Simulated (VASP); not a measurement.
These are PBE GGA, VASP's PBE PAW potentials (set 64) (plane waves; VASP) values and carry that method's errors. For the first row: Settings: 520 eV cut-off, 9×9×6 Γ-centred mesh, first-order Methfessel-Paxton smearing of 0.10 eV, potentials Mn_pv Sb.

| system | energy (eV/atom) |
|---|---|
| MnSb (NiAs type) | -6.5947 |
| Mn atom | -5.1475 |
| Sb atom | -1.4301 |

Atoms are spin-polarised in a large box without symmetry, with the spin fixed by Hund's rule, and may not be in the lowest state of each functional; no zero-point energy is added.  Spin-orbit coupling is left out, which shifts such energies by up to tenths of an eV for the heavy elements here.

**Question.** What is the cohesive energy per atom of MnSb?

**Answer.** The references average (2×(-5.1475) + 2×(-1.4301))/4 = -3.2888 eV, so the cohesive energy is -3.2888 − (-6.5947) = 3.306 eV/atom.
